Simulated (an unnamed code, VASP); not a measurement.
# CaAl2Si2O8 (glassy CaAl2Si2O8) in two plane-wave programs, part 2 of 2

One calculation is typed for both programs; each brings its own data sets. How far apart do they land? Of the first pair: The structure shown is the start of the unnamed-code relaxation below; VASP solves that cell, so the two are compared at the walk's first step.

VASP 6.6.1 and the unnamed code.

So far. Step 3 (VASP: single point, PBE, start cell, pair 1): The run ends at a pressure of 11.08 GPa, with forces up to 1.4 eV/Å.

## 4. Side by side

Known differences besides the potentials themselves: the cutoff is 420 eV in the unnamed code and 520 eV in VASP (PREC = Accurate, projectors in real space). Total energies have different zeros and are not compared.

Forces on 9 of the 156 atoms, those with the largest forces and the largest differences (eV/Å; atoms numbered as in POSCAR):

```csv
atom,"unnamed code x, y, z","VASP x, y, z"
O43,"-0.857, 0.059, 0.660","-0.896, 0.068, 0.686"
O49,"-1.042, 0.688, 0.268","-1.107, 0.736, 0.292"
O53,"0.780, -0.282, -0.630","0.806, -0.333, -0.660"
O70,"-0.993, -0.092, 0.394","-1.027, -0.092, 0.410"
O91,"-0.714, -0.093, -0.220","-0.784, -0.109, -0.187"
O99,"-0.857, 0.231, -0.174","-0.899, 0.292, -0.178"
O109,"0.676, 0.695, -0.403","0.710, 0.718, -0.416"
O111,"-0.221, -1.075, 0.231","-0.225, -1.112, 0.231"
O124,"-0.598, -0.975, -0.254","-0.636, -1.022, -0.273"
```

The forces differ by 24 meV/Å r.m.s., which is 6.6 % of the r.m.s. force of 0.364 eV/Å (both taken over all components).

## 5. The unnamed code: relaxation, PBE

This run makes the geometry at which the two programs are then compared.

The structure compared here is the end of the unnamed-code relaxation.

This is the run of step 2 again, met here at its other cell.

## 6. VASP: single point, PBE, relaxed atoms in a fixed cell, pair 2

The same cell, functional, mesh and smearing now go to VASP, with its own data sets.

Contents of INCAR:

```
SYSTEM = CaAl2Si2O8
PREC = Accurate
ENCUT = 600
EDIFF = 1E-06
NELM = 120
ISMEAR = 0
SIGMA = 0.05
LREAL = Auto
ALGO = Normal
GGA = PE
NBANDS = 541
LORBIT = 11
LWAVE = .FALSE.
LCHARG = .FALSE.
ISIF = 2
LASPH = .TRUE.
GGA_COMPAT = .FALSE.
EFERMI = MIDGAP
```

Contents of POSCAR:

```
CaAl2Si2O8
1.0
   12.4255600000      0.0368600000      0.1463100000
    0.0368600000     12.4774800000      0.0037000000
    0.1463100000      0.0037000000     12.3519000000
Al Ca O Si
24 12 96 24
Direct
    0.0590700000      0.8723100000      0.2253000000
    0.0849700000      0.2117100000      0.5764100000
    0.5900700000      0.5246400000      0.6879000000
    0.3517800000      0.7449200000      0.9760800000
    0.1435100000      0.4421800000      0.6057600000
    0.6770200000      0.3010200000      0.0403000000
    0.9420600000      0.6761500000      0.8065700000
    0.8287200000      0.0046100000      0.5799400000
    0.7232600000      0.6153400000      0.8458400000
    0.0111500000      0.1246300000      0.2322200000
    0.1232900000      0.7703200000      0.9907500000
    0.4299000000      0.5199700000      0.8925700000
    0.6373900000      0.5204000000      0.4731300000
    0.4635700000      0.2668800000      0.1766300000
    0.2063200000      0.5724600000      0.8973000000
    0.7311500000      0.3477400000      0.7911000000
    0.7996800000      0.1109900000      0.8393300000
    0.5546200000      0.4862000000      0.1287400000
    0.4824500000      0.3188100000      0.7476800000
    0.3060600000      0.1251600000      0.2900900000
    0.0555100000      0.0429900000      0.7650500000
    0.0358200000      0.5160600000      0.0970500000
    0.5215500000      0.7565700000      0.8136700000
    0.4654000000      0.0040300000      0.2585500000
    0.7981300000      0.5717600000      0.2836700000
    0.3708400000      0.6681300000      0.6560600000
    0.6985600000      0.7459000000      0.6141700000
    0.2749900000      0.3773600000      0.0665500000
    0.9283000000      0.2215900000      0.9923800000
    0.8723800000      0.5305400000      0.6309900000
[... 120 atom lines left out ...]
    0.7848000000      0.5144400000      0.0445900000
    0.1566300000      0.6622200000      0.2702600000
    0.4618200000      0.3612700000      0.5159100000
    0.2346400000      0.9719800000      0.9152500000
    0.4987800000      0.9484300000      0.0110600000
    0.4684500000      0.1917000000      0.9494400000
```

Contents of KPOINTS:

```
Automatic mesh
0
Gamma
1 1 1
0 0 0
```

Potentials, in the order of the species: Al, Ca_sv, O and Si (PBE family, release 64).

On the command line:

```console
$ export OMP_NUM_THREADS=3
$ mpirun -np 1 vasp_gam
```

Numbers of over 12 decimals in the logs are rounded to 6 here.

The log of the run:

```text
[... set-up lines as in an earlier step ...]
 entering main loop
       N       E                     dE             d eps       ncg     rms          rms(c)
DAV:   1     0.100334101447E+05    0.10033E+05   -0.54935E+05  1082   0.180E+03
DAV:   2    -0.281427396129E+03   -0.10315E+05   -0.99278E+04  1335   0.450E+02
DAV:   3    -0.128768014895E+04   -0.10063E+04   -0.99906E+03  1268   0.153E+02
DAV:   4    -0.132656876422E+04   -0.38889E+02   -0.38722E+02  1364   0.275E+01
[...]
DAV:  18    -0.116574279201E+04   -0.20190E-05   -0.13055E-04  1276   0.195E-02    0.144E-02
DAV:  19    -0.116574279181E+04    0.19911E-06   -0.14234E-05  1260   0.584E-03    0.895E-03
DAV:  20    -0.116574279160E+04    0.21534E-06   -0.31095E-06   988   0.346E-03
   1 F= -.11657428E+04 E0= -.11657428E+04  d E =0.000000E+00
```

OUTCAR, selected parts (step 6):

```text
  FREE ENERGIE OF THE ION-ELECTRON SYSTEM (eV)
  ---------------------------------------------------
  free  energy   TOTEN  =     -1165.7427915980 eV

  energy  without entropy=    -1165.7427915980  energy(sigma->0) =    -1165.74279160

[... 1 part as in an earlier step ...]

[... 1 further part left out ...]
[key lines of the parts left out:]
E-fermi :   4.8530
```

The run ends at a pressure of 4.49 GPa, with forces up to 0.087 eV/Å.

## 7. Differences

What differs besides the data sets and the points named for the pairs above, as far as they apply: the cutoff is 420 eV in the unnamed code and 600 eV in VASP (PREC = Accurate, projectors in real space). Total energies have different zeros and are not compared.

Both answers:

```csv
quantity,unnamed code,VASP,difference
pressure (GPa),4.51,4.49,+0.03
gap on the k mesh (eV),4.097,4.089,+0.008
```

Forces on 10 of the 156 atoms, those with the largest forces and the largest differences (eV/Å; atoms numbered as in POSCAR):

```csv
atom,"unnamed code x, y, z","VASP x, y, z"
Ca32,"0.000, 0.001, -0.047","0.041, 0.003, -0.067"
O49,"0.010, -0.001, 0.000","-0.047, 0.042, 0.026"
O107,"-0.004, 0.006, 0.008","-0.039, 0.045, 0.052"
O108,"-0.011, 0.002, 0.001","-0.031, 0.026, -0.062"
O121,"-0.011, -0.002, 0.004","-0.064, -0.002, 0.043"
Si136,"0.027, 0.004, -0.017","0.053, -0.027, -0.053"
Si138,"-0.042, 0.004, -0.007","-0.080, 0.001, -0.035"
Si141,"0.000, -0.012, 0.005","-0.046, -0.002, 0.059"
Si147,"0.020, 0.000, -0.011","0.040, 0.032, -0.058"
Si149,"0.000, 0.049, -0.020","0.016, 0.076, -0.008"
```

The forces differ by 21 meV/Å r.m.s., which is 87.4 % of the r.m.s. force of 0.025 eV/Å (both taken over all components). A gap on the mesh is an upper bound, since the band edges may lie between its points.

## 8. Summary of results

```
r.m.s. force difference (single point, PBE, start cell, pair 1)                    : 6.6 % of the r.m.s. force
r.m.s. force difference (single point, PBE, relaxed atoms in a fixed cell, pair 2) : 21 meV/Å
```

In words: The r.m.s. force difference is 6.6 % of the r.m.s. force (single point, PBE, start cell, pair 1), beyond the 3 % picked in this series as the mark of a large difference. What causes the difference of the single point, PBE, start cell, pair 1 pair stays open here. What causes the difference of the single point, PBE, relaxed atoms in a fixed cell, pair 2 pair stays open here. How closely two codes agree says nothing of how well the functional describes the real material.

[Lines on the potential files, build, host, timing and source positions are cut from VASP's logs without a mark.]

[Logs are printed without paths, hosts, clocks, repeated set-up lines and the standing remarks that a program may print on its own settings, such as how far it seeks lower states.]

[Hosts, paths, dates, database ids (printed as entryN), source tags and the programs' standing remarks are cut or masked in the printed files.]

[VASP runs that did not converge can be left out without a line of their own.]
